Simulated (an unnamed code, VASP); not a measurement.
# SnGe in two plane-wave programs, part 2 of 3

Wanted: the spread between two codes on one cell, functional and k mesh. The cell is generated by rule, not measured, and may not be a known phase. The cell is taken from a series of runs on this material, whose earlier steps may have relaxed, scaled, displaced or heated it; both programs get it as it stands.

VASP 6.6.1 and the unnamed code.

So far: The starting structure; the unnamed code: zone-centre phonons, LDA.

## Step 3: VASP: zone-centre phonons, LDA

Level of this step: LDA; plane waves and PAW (Ge_d, Sn_d); invented cell (VASP).

The same cell, functional (in two slightly different forms), mesh and smearing now go to VASP, with its own data sets.

Lines of VASP's logs that name or quote its potential files are left out.

INCAR

```
SYSTEM = SnGe
PREC = Accurate
ENCUT = 500
EDIFF = 1E-08
NELM = 120
ISMEAR = 0
SIGMA = 0.02
LREAL = .FALSE.
ALGO = Normal
GGA = CA
NBANDS = 52
LORBIT = 11
LWAVE = .FALSE.
LCHARG = .FALSE.
ISIF = 2
IBRION = 8
LASPH = .TRUE.
GGA_COMPAT = .FALSE.
KPAR = 2
```

POSCAR

```
SnGe
1.0
    4.2787289395     -0.0001932532     -0.0017091394
   -0.0001932532      4.2787289395     -0.0017091394
    2.1356471993      2.1356471993      9.1161460301
Ge Sn
3 3
Direct
    0.9888117726      0.9890274367      0.0222298075
    0.4168202302      0.9165131031      0.1666666667
    0.3443058966      0.3445215607      0.3111035258
    0.7614856001      0.2612394663      0.4772903068
    0.6664826335      0.6668506998      0.6666666667
    0.0720938670      0.5718477333      0.8560430265
```

KPOINTS

```
Automatic mesh
0
Gamma
8 8 3
0 0 0
```

The projector-augmented-wave data sets are Ge_d and Sn_d (LDA family, release 64).

Started as:

```
$ mpirun -np 2 vasp_std
```

Output:

```text
[banner, memory and clock lines left out]
running    2 mpi-ranks, on    1 nodes
 distrk:  each k-point on    1 cores,    2 groups
 distr:  one band on    1 cores,    1 groups

 POSCAR found type information on POSCAR GeSn
 POSCAR found :  2 types and       6 ions
 LDA part: xc-table for (Slater(with rela. corr.)+CA(PZ))
 , standard interpolation
 POSCAR, INCAR and KPOINTS ok, starting setup
 FFT: planning ... GRIDC
 FFT: planning ... GRID_SOFT
 FFT: planning ... GRID
 WAVECAR not read
 entering main loop
       N       E                     dE             d eps       ncg     rms          rms(c)
DAV:   1     0.917447244974E+03    0.91745E+03   -0.39844E+04  6756   0.343E+03
DAV:   2     0.175210306038E+03   -0.74224E+03   -0.72016E+03  5928   0.892E+02
DAV:   3    -0.131231605645E+02   -0.18833E+03   -0.18517E+03  6188   0.267E+02
DAV:   4    -0.286246042526E+02   -0.15501E+02   -0.15378E+02  6912   0.861E+01
DAV:   5    -0.290488083454E+02   -0.42420E+00   -0.42381E+00  6804   0.157E+01    0.583E+00
DAV:   6    -0.287389034341E+02    0.30990E+00   -0.26487E-01  9008   0.640E+00    0.330E+00
DAV:   7    -0.285962488486E+02    0.14265E+00   -0.30255E-01  6468   0.366E+00    0.307E-01
DAV:   8    -0.285977744985E+02   -0.15256E-02   -0.38007E-02  6860   0.275E+00    0.184E-01
DAV:   9    -0.285980679315E+02   -0.29343E-03   -0.37246E-03  8196   0.852E-01    0.881E-02
DAV:  10    -0.285981742702E+02   -0.10634E-03   -0.54543E-04  8308   0.188E-01    0.268E-02
DAV:  11    -0.285981895864E+02   -0.15316E-04   -0.48270E-05  6624   0.102E-01    0.788E-03
DAV:  12    -0.285981893525E+02    0.23391E-06   -0.72724E-06  8184   0.613E-02    0.398E-03
DAV:  13    -0.285981897328E+02   -0.38033E-06   -0.24748E-06  7716   0.136E-02    0.116E-03
DAV:  14    -0.285981897721E+02   -0.39292E-07   -0.78513E-07  7044   0.160E-02    0.477E-04
DAV:  15    -0.285981897790E+02   -0.68940E-08   -0.12214E-07  6124   0.849E-03    0.212E-04
DAV:  16    -0.285981897845E+02   -0.54970E-08   -0.58319E-08  4596   0.135E-03
   1 F= -.28598190E+02 E0= -.28598190E+02  d E =-.236904E-07
 Linear response reoptimize wavefunctions to high precision
DAV:   1    -0.285981897835E+02    0.93860E-09   -0.58307E-09  4156   0.233E-03
DAV:   2    -0.285981897837E+02   -0.17099E-09   -0.15585E-09  3468   0.296E-04
DAV:   3    -0.285981897837E+02    0.32742E-10   -0.36300E-10  3408   0.144E-04
 Linear response DOF=          10
 Linear response progress:
  Degree of freedom:   1/ 10
       N       E                     dE             d eps       ncg     rms          rms(c)
RMM:   1    -0.191359975463E+00   -0.19136E+00    0.77927E+00 14576   0.278E+01
RMM:   2    -0.198775061073E+00   -0.74151E-02   -0.14994E-02 17409   0.561E-01    0.679E-02
RMM:   3    -0.198903471984E+00   -0.12841E-03   -0.15401E-03 18940   0.208E-01    0.385E-02
RMM:   4    -0.198913052284E+00   -0.95803E-05   -0.16060E-04 19845   0.634E-02    0.630E-03
RMM:   5    -0.198920167515E+00   -0.71152E-05   -0.27430E-05 18477   0.242E-02    0.303E-03
RMM:   6    -0.198926938301E+00   -0.67708E-05   -0.25327E-06 18666   0.865E-03    0.796E-04
RMM:   7    -0.198929016972E+00   -0.20787E-05   -0.10124E-06 18921   0.358E-03    0.351E-04
RMM:   8    -0.198929902308E+00   -0.88534E-06   -0.31759E-07 19453   0.161E-03    0.152E-04
RMM:   9    -0.198930551062E+00   -0.64875E-06   -0.20952E-07 19802   0.806E-04    0.382E-05
RMM:  10    -0.198930628568E+00   -0.77506E-07   -0.11195E-07 20254   0.437E-04    0.357E-05
RMM:  11    -0.198930624970E+00    0.35985E-08   -0.90273E-08 20683   0.253E-04    0.486E-05
 first order change of Fermi-energy   0.51221E-01
 force on displaced ion       1 direction 1 :  -7.720  -0.011  -0.022
 Linear response progress:
  Degree of freedom:   2/ 10
       N       E                     dE             d eps       ncg     rms          rms(c)
RMM:   1    -0.190715935307E+00   -0.19072E+00    0.81417E+00 14362   0.285E+01
RMM:   2    -0.198397113173E+00   -0.76812E-02   -0.15333E-02 17645   0.606E-01    0.614E-02
RMM:   3    -0.198479348976E+00   -0.82236E-04   -0.14175E-03 18378   0.198E-01    0.355E-02
RMM:   4    -0.198480957777E+00   -0.16088E-05   -0.23307E-04 19804   0.810E-02    0.658E-03
RMM:   5    -0.198502575208E+00   -0.21617E-04   -0.46836E-05 18304   0.302E-02    0.353E-03
RMM:   6    -0.198524014709E+00   -0.21440E-04   -0.82950E-06 19713   0.119E-02    0.141E-03
RMM:   7    -0.198529497117E+00   -0.54824E-05   -0.16900E-06 19170   0.523E-03    0.785E-04
RMM:   8    -0.198532867875E+00   -0.33708E-05   -0.93646E-07 19510   0.253E-03    0.119E-04
RMM:   9    -0.198532522573E+00    0.34530E-06   -0.12006E-07 19442   0.138E-03    0.149E-04
RMM:  10    -0.198533036833E+00   -0.51426E-06   -0.22502E-07 20447   0.759E-04    0.122E-04
RMM:  11    -0.198533855850E+00   -0.81902E-06   -0.45067E-08 19757   0.442E-04    0.207E-05
RMM:  12    -0.198533882783E+00   -0.26933E-07    0.24963E-07 20110   0.263E-04    0.363E-05
[...]
RMM:  14    -0.205093154800E+00    0.94571E-07   -0.44779E-08 18761   0.622E-05    0.497E-06
RMM:  15    -0.205093175355E+00   -0.20556E-07    0.65095E-09 21167   0.430E-05    0.316E-06
RMM:  16    -0.205093184427E+00   -0.90710E-08   -0.36535E-08 20224   0.345E-05    0.255E-06
 first order change of Fermi-energy  -0.51325E-04
 force on displaced ion       2 direction 3 :   0.001   0.002 -10.141
[...]
RMM:  13    -0.223281771779E+00    0.45792E-07    0.27308E-07 20274   0.276E-04    0.225E-05
RMM:  14    -0.223281815089E+00   -0.43309E-07    0.15993E-07 19932   0.164E-04    0.162E-05
RMM:  15    -0.223281785396E+00    0.29693E-07    0.90066E-08 19986   0.106E-04    0.833E-06
RMM:  16    -0.223281796570E+00   -0.11174E-07    0.53732E-08 17612   0.772E-05    0.640E-06
RMM:  17    -0.223281806558E+00   -0.99885E-08    0.24928E-08 17184   0.624E-05    0.310E-06
 first order change of Fermi-energy   0.41182E-01
 force on displaced ion       4 direction 2 :   0.017  -8.542  -0.003
 Linear response progress:
  Degree of freedom:   8/ 10
       N       E                     dE             d eps       ncg     rms          rms(c)
RMM:   1    -0.228526935569E+00   -0.22853E+00    0.61251E-01 11859   0.626E+00
RMM:   2    -0.234804328443E+00   -0.62774E-02   -0.27771E-02 17372   0.987E-01    0.881E-02
RMM:   3    -0.234881649687E+00   -0.77321E-04   -0.37611E-03 18149   0.413E-01    0.376E-02
RMM:   4    -0.234831745911E+00    0.49904E-04   -0.88455E-04 18805   0.191E-01    0.193E-02
RMM:   5    -0.234817473011E+00    0.14273E-04   -0.14772E-04 19159   0.915E-02    0.580E-03
RMM:   6    -0.234831534460E+00   -0.14061E-04   -0.21571E-05 19631   0.431E-02    0.285E-03
RMM:   7    -0.234842181125E+00   -0.10647E-04    0.17825E-05 20474   0.200E-02    0.173E-03
RMM:   8    -0.234848931922E+00   -0.67508E-05    0.90958E-06 19611   0.974E-03    0.116E-03
RMM:   9    -0.234853667911E+00   -0.47360E-05    0.88478E-06 19660   0.466E-03    0.329E-04
RMM:  10    -0.234854655341E+00   -0.98743E-06    0.48610E-06 19784   0.235E-03    0.171E-04
RMM:  11    -0.234855582413E+00   -0.92707E-06    0.42284E-06 20544   0.118E-03    0.707E-05
RMM:  12    -0.234856708797E+00   -0.11264E-05    0.52613E-07 19362   0.644E-04    0.256E-05
RMM:  13    -0.234857049595E+00   -0.34080E-06    0.45018E-07 19138   0.371E-04    0.221E-05
RMM:  14    -0.234857425037E+00   -0.37544E-06    0.63467E-07 20067   0.222E-04    0.187E-05
RMM:  15    -0.234857159568E+00    0.26547E-06    0.46853E-07 19160   0.142E-04    0.333E-05
RMM:  16    -0.234857264086E+00   -0.10452E-06    0.31133E-07 20712   0.976E-05    0.250E-05
RMM:  17    -0.234857323656E+00   -0.59570E-07    0.20879E-07 20193   0.744E-05    0.215E-05
RMM:  18    -0.234857467630E+00   -0.14397E-06    0.13324E-07 19421   0.631E-05    0.644E-06
RMM:  19    -0.234857519555E+00   -0.51925E-07    0.12761E-07 20044   0.540E-05    0.194E-06
RMM:  20    -0.234857512272E+00    0.72832E-08    0.98841E-08 19049   0.483E-05    0.976E-07
 first order change of Fermi-energy  -0.22311E+00
 force on displaced ion       4 direction 3 :   0.002  -0.002 -10.905
 Linear response progress:
  Degree of freedom:   9/ 10
       N       E                     dE             d eps       ncg     rms          rms(c)
RMM:   1    -0.216465832067E+00   -0.21647E+00    0.77183E-01 11852   0.599E+00
RMM:   2    -0.223398273346E+00   -0.69324E-02   -0.22673E-02 18636   0.574E-01    0.693E-02
RMM:   3    -0.223622714852E+00   -0.22444E-03   -0.17162E-03 20393   0.167E-01    0.325E-02
RMM:   4    -0.223619629467E+00    0.30854E-05   -0.13965E-04 20796   0.528E-02    0.148E-02
RMM:   5    -0.223649427399E+00   -0.29798E-04   -0.21214E-05 20103   0.230E-02    0.297E-03
RMM:   6    -0.223649338429E+00    0.88969E-07   -0.17520E-06 18445   0.109E-02    0.156E-03
RMM:   7    -0.223646891334E+00    0.24471E-05   -0.12647E-06 20087   0.567E-03    0.242E-04
RMM:   8    -0.223645269138E+00    0.16222E-05   -0.44655E-07 18477   0.283E-03    0.172E-04
RMM:   9    -0.223644015623E+00    0.12535E-05   -0.24759E-07 19886   0.135E-03    0.679E-05
RMM:  10    -0.223643996784E+00    0.18839E-07   -0.19083E-07 19016   0.674E-04    0.505E-05
RMM:  11    -0.223643955727E+00    0.41057E-07   -0.48430E-08 20261   0.379E-04    0.492E-05
RMM:  12    -0.223643935715E+00    0.20012E-07   -0.31871E-08 19725   0.219E-04    0.113E-04
RMM:  13    -0.223643922720E+00    0.12995E-07   -0.17137E-08 18590   0.139E-04    0.612E-06
RMM:  14    -0.223643927856E+00   -0.51360E-08   -0.33953E-08 19724   0.917E-05    0.324E-06
 first order change of Fermi-energy   0.44351E-01
 force on displaced ion       5 direction 1 :  -8.232  -0.005   0.018
 Linear response progress:
  Degree of freedom:  10/ 10
       N       E                     dE             d eps       ncg     rms          rms(c)
RMM:   1    -0.229205805681E+00   -0.22921E+00    0.55011E-01 11716   0.555E+00
RMM:   2    -0.236605480456E+00   -0.73997E-02   -0.36139E-02 17436   0.704E-01    0.851E-02
RMM:   3    -0.235744857620E+00    0.86062E-03   -0.39601E-03 18661   0.219E-01    0.395E-02
RMM:   4    -0.235583487389E+00    0.16137E-03   -0.48730E-04 19223   0.733E-02    0.173E-02
RMM:   5    -0.235575047883E+00    0.84395E-05   -0.85542E-05 18578   0.347E-02    0.352E-03
RMM:   6    -0.235582507580E+00   -0.74597E-05   -0.27247E-05 19620   0.171E-02    0.165E-03
RMM:   7    -0.235588240561E+00   -0.57330E-05   -0.11615E-05 20010   0.851E-03    0.618E-04
RMM:   8    -0.235589229892E+00   -0.98933E-06   -0.68763E-06 18777   0.417E-03    0.356E-04
RMM:   9    -0.235589721848E+00   -0.49196E-06   -0.40507E-06 20365   0.206E-03    0.259E-04
RMM:  10    -0.235591014448E+00   -0.12926E-05   -0.22091E-06 18917   0.115E-03    0.711E-05
RMM:  11    -0.235590907176E+00    0.10727E-06   -0.12664E-06 19230   0.653E-04    0.872E-05
RMM:  12    -0.235590950578E+00   -0.43401E-07   -0.10011E-06 20567   0.376E-04    0.104E-04
RMM:  13    -0.235590901755E+00    0.48823E-07   -0.48186E-07 19357   0.233E-04    0.118E-04
RMM:  14    -0.235590543389E+00    0.35837E-06   -0.33910E-07 18824   0.161E-04    0.174E-04
RMM:  15    -0.235590195154E+00    0.34824E-06   -0.22111E-07 20241   0.115E-04    0.221E-04
RMM:  16    -0.235589927047E+00    0.26811E-06   -0.16339E-07 20626   0.867E-05    0.256E-04
RMM:  17    -0.235591325032E+00   -0.13980E-05   -0.12375E-07 22351   0.108E-04    0.814E-05
RMM:  18    -0.235591488032E+00   -0.16300E-06   -0.69572E-08 21909   0.681E-05    0.630E-05
RMM:  19    -0.235591528491E+00   -0.40459E-07   -0.35443E-08 19227   0.539E-05    0.586E-05
RMM:  20    -0.235591946525E+00   -0.41803E-06   -0.39044E-08 22576   0.615E-05    0.968E-06
RMM:  21    -0.235592054430E+00   -0.10790E-06   -0.60531E-09 21427   0.502E-05    0.248E-06
RMM:  22    -0.235592054653E+00   -0.22342E-09   -0.13428E-08 18449   0.438E-05    0.228E-06
 first order change of Fermi-energy  -0.10497E-04
 force on displaced ion       5 direction 3 :   0.015   0.011 -11.183
 Linear response finished
```

Hardware: 2 MPI ranks of Intel Xeon 6975P-C (Granite Rapids), shared host.

(Part 2 of 3 ends here.)

[Lines on the potential files, build, host, timing and source positions are cut from VASP's logs without a mark.]

[Logs are printed without paths, hosts, clocks, repeated set-up lines and the standing remarks that a program may print on its own settings, such as how far it seeks lower states.]

[Hosts, paths, dates, database ids (printed as entryN), source tags and the programs' standing remarks are cut or masked in the printed files.]

[VASP runs that did not converge can be left out without a line of their own.]
